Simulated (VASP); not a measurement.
# LiW (P-6m2) in VASP: single point with PBE

Aim: the single point of LiW with PBE.

Everything below comes from runs of VASP 6.6.1. Logs are shortened: lines on timing, memory, paths and dates and some standing lists are left out, and cuts for length are marked.

## 1. Starting point

Symmetry: P-6m2, No. 187, hexagonal system. Conventional cell: a = 3.053 Å, b = 3.053 Å, c = 2.982 Å, α = 90.00°, β = 90.00°, γ = 120.00°. W (site symmetry -6m2) is surrounded by 6 Li at 2.31 Å. Li (site symmetry -6m2) is surrounded by 6 W at 2.31 Å.

The cell was built by a generator and needn't be a form met in nature.

## 2. Single point, PBE, non-collinear spin, typed start

The input, INCAR:

```
SYSTEM = LiW
PREC     = Accurate       ! precision mode
ENCUT    = 520            ! plane-wave cutoff, eV
EDIFF    = 1E-7           ! SCF threshold, eV
ISMEAR   = 1              ! smearing method
SIGMA    = 0.055          ! smearing width, eV
LREAL    = .False.        ! projectors in reciprocal space
LASPH    = .True.         ! aspherical terms in the spheres
NELM     = 150            ! most SCF steps
ALGO     = Normal         ! electronic algorithm
ISIF     = 2              ! what is computed and relaxed
LWAVE    = .False.        ! write WAVECAR
LCHARG   = .True.         ! write CHGCAR
LNONCOLLINEAR= .True.         ! non-collinear magnetism
MAGMOM   = 0 0 1 0 0 -1 0 0 0 0 0 0 ! initial moments
LORBIT   = 11             ! projections on sites
LMAXMIX  = 4              ! l up to which the mixer works
GGA      = PE             ! functional
LVHAR    = .True.       
NBANDS   = 48             ! bands
```

The input, KPOINTS:

```
Automatic mesh
0
Gamma
  7 4 7
  0 0 0
```

The input, POSCAR:

```
LiW
1.0
    1.5266709800      2.6442694500      0.0000000000
   -3.0533419600      5.2885389000      0.0000000000
    0.0000000000      0.0000000000      2.9819988300
W Li
2 2
Direct
    0.0000000000      0.0000000000      0.0000000000
    0.0000000000      0.5000000000      0.0000000000
    0.6666700000      0.3333300000      0.5000000000
    0.6666700000      0.8333300000      0.5000000000
```

Potentials or basis: VASP PAW PBE potentials, release 64 (W_sv, Li_sv).

Launch:

```
$ cat potpaw_PBE.64/W_sv/POTCAR potpaw_PBE.64/Li_sv/POTCAR > POTCAR
$ mpirun -np 1 vasp_ncl > vasp.out
```

OUTCAR:

```text
SYSTEM = LiW
   PREC = Accurate
   ENCUT = 520
   EDIFF = 1E-7
   ISMEAR = 1
   LREAL = .False.
   LASPH = .True.
   NELM = 150
   ISIF = 2
   LNONCOLLINEAR = .True.
   LORBIT = 11
   GGA = PE

 ion  position               nearest neighbor table
   1  0.000  0.000  0.000-   3 2.31   3 2.31   4 2.31   4 2.31   4 2.31   4 2.31   2 3.05   2 3.05
                             2 3.05   2 3.05
   2  0.000  0.500  0.000-   4 2.31   4 2.31   3 2.31   3 2.31   3 2.31   3 2.31   1 3.05   1 3.05
                             1 3.05   1 3.05
   3  0.667  0.333  0.500-   1 2.31   1 2.31   2 2.31   2 2.31   2 2.31   2 2.31
   4  0.667  0.833  0.500-   2 2.31   2 2.31   1 2.31   1 2.31   1 2.31   1 2.31

  LATTYP: Found a simple orthorhombic cell.
 ALAT       =     2.9819988300
 B/A-ratio  =     1.0239239457
 C/A-ratio  =     1.7734890529

  Lattice vectors:

 A1 = (   0.0000000000,   0.0000000000,   2.9819988300)
 A2 = (   1.5266709800,   2.6442694500,   0.0000000000)
 A3 = (  -4.5800129400,   2.6442694500,   0.0000000000)

Analysis of symmetry for initial positions (statically):
=====================================================================
 Subroutine PRICEL returns following result:

  LATTYP: Found a hexagonal cell.
 ALAT       =     3.0533400082
 C/A-ratio  =     0.9766350364

  Lattice vectors:

 A1 = (   1.5266709800,  -2.6442694500,   0.0000000000)
 A2 = (   1.5266709800,   2.6442694500,   0.0000000000)
 A3 = (   0.0000000000,   0.0000000000,   2.9819988300)

   2 primitive cells build up your supercell.

 Routine SETGRP: Setting up the symmetry group for a
 simple orthorhombic supercell.

 Subroutine GETGRP returns: Found  4 space group operations
 (whereof  4 operations were pure point group operations)
 out of a pool of  8 trial point group operations.

The static configuration has the point symmetry C_2v.

Analysis of symmetry for dynamics (positions and initial velocities):
=====================================================================
 Subroutine PRICEL returns following result:

  LATTYP: Found a hexagonal cell.
 ALAT       =     3.0533400082
 C/A-ratio  =     0.9766350364

  Lattice vectors:

 A1 = (   1.5266709800,  -2.6442694500,   0.0000000000)
 A2 = (   1.5266709800,   2.6442694500,   0.0000000000)
 A3 = (   0.0000000000,   0.0000000000,   2.9819988300)

   2 primitive cells build up your supercell.

 Routine SETGRP: Setting up the symmetry group for a
 simple orthorhombic supercell.

 Subroutine GETGRP returns: Found  4 space group operations
 (whereof  4 operations were pure point group operations)
 out of a pool of  8 trial point group operations.

The dynamic configuration has the point symmetry C_2v.

Analysis of structural, dynamic, and magnetic symmetry:
=====================================================================
 Subroutine PRICEL returns:
 Original cell was already a primitive cell.

 Routine SETGRP: Setting up the symmetry group for a
 simple orthorhombic supercell.

 Subroutine GETGRP returns: Found  4 space group operations
 (whereof  2 operations were pure point group operations)
 out of a pool of  8 trial point group operations.

The overall configuration has the point symmetry C_1h.
 The point group associated with its full space group is C_2v.

 Subroutine INISYM returns: Found  4 space group operations
 (whereof  2 operations are pure point group operations),
 and found     1 'primitive' translations

----------------------------------------------------------------------------------------

                                     Primitive cell

  volume of cell :      48.1525

  direct lattice vectors                    reciprocal lattice vectors
     1.526670980  2.644269450  0.000000000     0.327509992  0.189088143  0.000000000
    -3.053341960  5.288538900  0.000000000    -0.163754996  0.094544072  0.000000000
     0.000000000  0.000000000  2.981998830     0.000000000  0.000000000  0.335345537

  length of vectors
     3.053340008  6.106680016  2.981998830     0.378176044  0.189088022  0.335345537

  position of ions in fractional coordinates (direct lattice)
     0.000000000  0.000000000  0.000000000
     1.000000000  0.500000000  0.000000000
     0.666670000  0.333330000  0.500000000
     0.666670000  0.833330000  0.500000000

  ion indices of the primitive-cell ions
   primitive index   ion index
                 1           1
                 2           2
[... 38 lines left out ...]
|                                                                             |
|     Results are often still useful ...                                      |
|                                                                             |
 -----------------------------------------------------------------------------

 WARNING: IBZKPT: internal override: KBLOWUP is changed to .FALSE.
      ... skipping the blow-up phase ...

 Subroutine IBZKPT returns following result:
 ===========================================

 Found    112 irreducible k-points:

 Following reciprocal coordinates:
            Coordinates               Weight
  0.000000  0.000000  0.000000      1.000000
  0.142857 -0.000000  0.000000      1.000000
  0.285714  0.000000  0.000000      1.000000
  0.428571  0.000000  0.000000      1.000000
 -0.428571  0.000000  0.000000      1.000000
 -0.285714  0.000000  0.000000      1.000000
[... 16 lines left out ...]
  0.142857 -0.250000  0.000000      1.000000
  0.285714 -0.250000  0.000000      1.000000
 [... further k-points ...]
   k-points           NKPTS =    112   k-points in BZ     NKDIM =    112   number of bands    NBANDS=     48
   number of dos      NEDOS =    301   number of ions     NIONS =      4
   total plane-waves  NPLWV =  27648
   dimension x,y,z NGX =    24 NGY =   48 NGZ =   24
   dimension x,y,z NGXF=    48 NGYF=   96 NGZF=   48
   ions per type =               2   2
   NGX,Y,Z   is equivalent  to a cutoff of  13.07, 13.07, 13.38 a.u.
   NGXF,Y,Z  is equivalent  to a cutoff of  26.13, 26.13, 26.76 a.u.
 SYSTEM =  LiW
   PREC   = accura    normal or accurate (medium, high low for compatibility)
   ISTART =      0    job   : 0-new  1-cont  2-samecut
   ICHARG =      2    charge: 1-file 2-atom 10-const
   ISPIN  =      1    spin polarized calculation?
   LNONCOLLINEAR =      T non collinear calculations
   LSORBIT =      F    spin-orbit coupling
   LASPH  =      T    aspherical Exc in radial PAW
   ENCUT  =  520.0 eV  38.22 Ry    6.18 a.u.   5.68 11.35  5.54*2*pi/ulx,y,z
   NELM   =    150;   NELMIN=  2; NELMDL= -5     # of ELM steps
   EDIFF  = 0.1E-06   stopping-criterion for ELM
   LREAL  =      F    real-space projection
   EDIFFG = 0.1E-05   stopping-criterion for IOM
   NSW    =      0    number of steps for IOM
   IBRION =     -1    ionic relax: 0-MD 1-quasi-New 2-CG
   NFREE  =      0    steps in history (QN), initial steepest desc. (CG)
   ISIF   =      2    stress and relaxation
   ISYM   =      2    0-nonsym 1-usesym 2-fastsym
   POTIM  = 0.5000    time-step for ionic-motion
   TEBEG  =    0.0;   TEEND  =   0.0 temperature during run
   PSTRESS=    0.0 pullay stress
   NELECT =      34.0000    total number of electrons
   NUPDOWN=      -1.0000    fix difference up-down
   EMIN   =  10.00;   EMAX   =-10.00  energy-range for DOS
   EFERMI =   0.00;   METHOD = LEGACY
   ISMEAR =     1;   SIGMA  =   0.06  broadening in eV -4-tet -1-fermi 0-gaus
   EFERMI_NEDOS =   21; number of points for ismear=-14 and -15
   IALGO  =     38    algorithm
   IMIX   =      4    mixing-type and parameters
     AMIX     =   0.40;   BMIX     =  1.00
     AMIX_MAG =   1.60;   BMIX_MAG =  1.00
  volume/ion in A,a.u.               =      12.04        81.24
  Fermi-wavevector in a.u.,A,eV,Ry     =   1.457790  2.754823 28.914439  2.125151
  Thomas-Fermi vector in A             =   2.574550
   LORBIT       =     11    0 simple, 1 ext, 2 COOP (PROOUT), +10 PAW based schemes
   GGA     = PE    functional components
   LHFCALC =     F    Hartree Fock is set to
   AEXX    =    0.0000 exact exchange contribution
   IVDW    =     0    specifies the selected vdW correction
   LEPSILON=     F    determine dielectric tensor
   LRPA    =     F    only Hartree local field effects (RPA)
 Methfessel and Paxton  Order N= 1 SIGMA  =   0.06
  energy-cutoff  :      520.00
  volume of cell :       48.15
 maximum number of plane-waves:      2632
   NGX = 11   NGY = 23   NGZ = 11

 number of electron      34.0000000 magnetization      -0.0000000     -0.0000000      0.0000000

 number of electron      34.0000000 magnetization       0.0000000      0.0000000      0.0000000

 number of electron      34.0000000 magnetization       0.0000000      0.0000000     -0.0000000

 number of electron      34.0000000 magnetization      -0.0000000     -0.0000000     -0.0000000

 Free energy of the ion-electron system (eV)
  ---------------------------------------------------
  ext. energy  EPLUGINS =         0.00000000
  ---------------------------------------------------
  free energy    TOTEN  =       -21.77572453 eV

  energy without entropy =      -21.77641716  energy(sigma->0) =      -21.77595541

 E-fermi :   8.2680     XC(G=0): -12.2818

 val. band max:        8.2641846164   @ k =  -0.4286   0.0000   0.0000
 cond. band min:       8.2815503118   @ k =  -0.0000   0.5000   0.4286
 fundamental gap:      0.0173656954
 Fermi energy:         8.2680037388

 k-point     1 :       0.0000    0.0000    0.0000
  band No.  band energies     occupation
      1     -65.1335      1.00000
      2     -65.1335      1.00000
      3     -65.1034      1.00000
      4     -65.1034      1.00000
      5     -36.5348      1.00000
      6     -36.5348      1.00000
[... 1165 lines left out ...]
     45      14.9657      0.00000
     46      14.9657      0.00000

 [... further k-points ...]

 [bands above 46 left out]

------------------------ aborting loop because EDIFF is reached ----------------------------------------

  FORCE on cell =-STRESS in cart. coord.  units (eV):
  Direction    XX          YY          ZZ          XY          YZ          ZX
  --------------------------------------------------------------------------------------
  -------------------------------------------------------------------------------------
  Total        5.6450594      5.8262105     14.9095056      0.1568899      0.0000000      0.0000000
  in kB      187.8280623    193.8555024    496.0839855      5.2201979      0.0000000      0.0000000
  external PRESSURE =     292.5891834 kB  Pullay stress =       0.0000000 kB

 VOLUME and BASIS-vectors are now :
 -----------------------------------------------------------------------------
  energy-cutoff  :      520.00
  volume of cell :       48.15
      direct lattice vectors                 reciprocal lattice vectors
     1.526670980  2.644269450  0.000000000     0.327509992  0.189088143  0.000000000
    -3.053341960  5.288538900  0.000000000    -0.163754996  0.094544072  0.000000000
     0.000000000  0.000000000  2.981998830     0.000000000  0.000000000  0.335345537

 POSITION                                       TOTAL-FORCE (eV/Angst)
 -----------------------------------------------------------------------------------
      0.00000      0.00000      0.00000         0.068218     -0.039386      0.000000
     -1.52667      2.64427      0.00000         0.068218     -0.039386      0.000000
      0.00002      3.52568      1.49100        -0.068218      0.039386      0.000000
     -1.52666      6.16995      1.49100        -0.068218      0.039386      0.000000
 -----------------------------------------------------------------------------------
    total drift:                               -0.000128      0.000047      0.000000

  FREE ENERGIE OF THE ION-ELECTRON SYSTEM (eV)
  ---------------------------------------------------
  free  energy   TOTEN  =       -21.7757245349 eV

  energy  without entropy=      -21.7764171598  energy(sigma->0) =      -21.77595541

 total charge

# of ion       s       p       d       tot
------------------------------------------
    1        2.441   6.193   3.432  12.066
    2        2.441   6.193   3.432  12.066
    3        2.116   0.231   0.000   2.347
    4        2.116   0.231   0.000   2.347
--------------------------------------------------
tot          9.113  12.849   6.863  28.826

 magnetization (x)

# of ion       s       p       d       tot
------------------------------------------
    1        0.000   0.000   0.000   0.000
    2        0.000   0.000   0.000   0.000
    3        0.000   0.000   0.000   0.000
    4        0.000   0.000   0.000   0.000
--------------------------------------------------
tot          0.000   0.000   0.000   0.000

 magnetization (y)

# of ion       s       p       d       tot
------------------------------------------
    1        0.000   0.000   0.000   0.000
    2        0.000   0.000   0.000   0.000
    3        0.000   0.000   0.000   0.000
    4        0.000   0.000   0.000   0.000
--------------------------------------------------
tot          0.000   0.000   0.000   0.000

 magnetization (z)

# of ion       s       p       d       tot
------------------------------------------
    1        0.000   0.000   0.000   0.000
    2       -0.000  -0.000  -0.000  -0.000
    3       -0.000  -0.000   0.000  -0.000
    4        0.000   0.000   0.000   0.000
--------------------------------------------------
tot          0.000  -0.000   0.000  -0.000
```

Run time: 8.9 min. Hardware: 1 thread of Intel Xeon Platinum 8375C at 2.90GHz (Ice Lake), shared host; peak memory 0.51 GiB.

What came out:

* Free energy: -21.7757 eV
* Largest force: 0.079 eV/Å
* Band gap on the k mesh: none (metal or under the smearing width)
* Net moment: 0.00 μB per cell
* Valence electrons inside the program's atomic spheres: W 12.07; Li 2.35

Forces on the atoms (eV/Å):
```
W    0.068 -0.039  0.000
W    0.068 -0.039  0.000
Li  -0.068  0.039  0.000
Li  -0.068  0.039  0.000
```

Moments on the atoms (μB; x, y, z):
```
W   0.00 0.00 0.00
W   0.00 0.00 0.00
Li  0.00 0.00 0.00
Li  0.00 0.00 0.00
```

Caveat: the cutoff is under 1.25 times the usual one of these potentials, so pressure, stress and relaxed cells hold a basis-set (Pulay) error; the pressure on the cell as given is tens of GPa. The run has no spin-orbit coupling, so splittings on W are missing.
